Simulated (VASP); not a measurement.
Calculation: PBEsol GGA, VASP's PBE PAW potentials (set 64) (plane waves; VASP).

VASP ran on this input.

**POSCAR**
```
SiC
1
    3.0348880039     0.0000000000    -0.0000000000
   -1.5174440019     2.6282896634     0.0000000000
    0.0000000000     0.0000000000     4.9789392738
Si C
2 2
Direct
  0.3333330000   0.6666670000   0.9995886630
  0.6666670000   0.3333330000   0.4995886630
  0.3333330000   0.6666670000   0.3754113370
  0.6666670000   0.3333330000   0.8754113370
```

### INCAR
```
ALGO=Normal
EDIFF=1E-6
EDIFFG=-0.02
ENCUT=620
GGA=PS
IBRION=2
ISIF=3
ISMEAR=0
LASPH=.True.
LCHARG=.False.
LREAL=.False.
LWAVE=.False.
NELM=100
NSW=40
PREC=Accurate
PSTRESS=100
SIGMA=0.05
SYSTEM=SiC
```

### KPOINTS
```
Regular mesh
0
Gamma
8 8 5
0 0 0
```

POTCAR, in this order: Si C (PBE.64 set). Program: vasp_std.

The resulting files:

File OSZICAR:
```
       N       E                     dE             d eps       ncg     rms          rms(c)
DAV:   1     0.402811561049E+02    0.40281E+02   -0.83737E+03   720   0.139E+03
DAV:   2    -0.322505866742E+02   -0.72532E+02   -0.66908E+02   992   0.202E+02
DAV:   3    -0.355803651538E+02   -0.33298E+01   -0.33097E+01   948   0.432E+01
DAV:   4    -0.356183294922E+02   -0.37964E-01   -0.37941E-01   900   0.538E+00
DAV:   5    -0.356189762000E+02   -0.64671E-03   -0.64635E-03   932   0.663E-01    0.130E+01
DAV:   6    -0.319568481698E+02    0.36621E+01   -0.10155E+01   884   0.205E+01    0.595E+00
DAV:   7    -0.318013225504E+02    0.15553E+00   -0.96373E-01   920   0.658E+00    0.248E+00
DAV:   8    -0.317736077815E+02    0.27715E-01   -0.54381E-02   860   0.169E+00    0.505E-01
DAV:   9    -0.317716088062E+02    0.19990E-02   -0.56057E-03   884   0.558E-01    0.128E-01
DAV:  10    -0.317717048866E+02   -0.96080E-04   -0.38795E-04   876   0.149E-01    0.493E-02
DAV:  11    -0.317717042277E+02    0.65888E-06   -0.34250E-05   904   0.490E-02    0.106E-02
DAV:  12    -0.317717044950E+02   -0.26724E-06   -0.19387E-06   664   0.105E-02
   1 F= -.29292901E+02 E0= -.29292901E+02  d E =-.292929E+02
```

### OUTCAR
```
------------------------ aborting loop because EDIFF is reached ----------------------------------------
  FORCE on cell =-STRESS in cart. coord.  units (eV):
  Direction    XX          YY          ZZ          XY          YZ          ZX
  --------------------------------------------------------------------------------------
  Total        2.4840860      2.4840852      2.4624596      0.0000000      0.0000000      0.0000000
  in kB      100.2130980    100.2130640     99.3406435      0.0000000      0.0000000      0.0000000
  external PRESSURE =      -0.0777315 kB  Pullay stress =     100.0000000 kB
  volume of cell :       39.71
      direct lattice vectors                 reciprocal lattice vectors
     3.034888004  0.000000000  0.000000000     0.329501451  0.190237784  0.000000000
    -1.517444002  2.628289663  0.000000000     0.000000000  0.380475567  0.000000000
     0.000000000  0.000000000  4.978939274     0.000000000  0.000000000  0.200845992
  FREE ENERGIE OF THE ION-ELECTRON SYSTEM (eV)
  ---------------------------------------------------
  free  energy   TOTEN  =       -31.7717044950 eV

  energy  without entropy=      -31.7717044950  energy(sigma->0) =      -31.77170449
  enthalpy is  TOTEN    =       -29.2929007533 eV   P V=        2.4788037417

 reached required accuracy - stopping structural energy minimisation
```
(Selected blocks of OUTCAR.)

### OUTCAR
```
 val. band max:        8.6765118968   @ k =   0.0000   0.0000   0.0000

 cond. band min:      10.9890285673   @ k =   0.3750   0.2500   0.0000


 Fermi energy:         8.9214759088

 k-point     1 :       0.0000    0.0000    0.0000
  band No.  band energies     occupation
      1      -7.2424      2.00000
      2      -3.4806      2.00000
      3      -0.3238      2.00000
      4       7.3342      2.00000
      5       7.3342      2.00000
      6       8.5640      2.00000
      7       8.6765      2.00000
      8       8.6765      2.00000
      9      13.7571      0.00000
     10      15.2549      0.00000
     11      15.5117      0.00000
     12      15.5117      0.00000

 k-point     2 :       0.1250    0.0000    0.0000
  band No.  band energies     occupation
      1      -6.9620      2.00000
      2      -3.2427      2.00000
      3      -0.0615      2.00000
      4       5.9176      2.00000
      5       6.8793      2.00000
      6       7.7163      2.00000
      7       8.3713      2.00000
      8       8.5229      2.00000
      9      14.0508      0.00000
     10      15.3119      0.00000
     11      15.8884      0.00000
     12      16.0568      0.00000

 k-point     3 :       0.2500    0.0000    0.0000
  band No.  band energies     occupation
      1      -6.1379      2.00000
      2      -2.5846      2.00000
      3       0.6707      2.00000
      4       3.3992      2.00000
      5       5.6964      2.00000
      6       6.0742      2.00000
      7       7.6338      2.00000
      8       8.0703      2.00000
      9      12.7563      0.00000
     10      14.4994      0.00000
     11      16.3152      0.00000
     12      16.5124      0.00000

 k-point     4 :       0.3750    0.0000    0.0000
  band No.  band energies     occupation
      1      -4.8536      2.00000
      2      -1.9070      2.00000
      3       0.9044      2.00000
      4       2.2327      2.00000
      5       3.5839      2.00000
      6       5.4660      2.00000
...
```

The structure was generated: SiC was put into the wurtzite type (P6_3mc), which need not be its known phase. It was relaxed first under an external pressure of 10 GPa. The band edges are those on the 8×8×5 mesh, which misses the K point (1/3, 1/3, 0), where wurtzite SiC has its conduction band minimum, so the true minimum lies lower than the one printed.
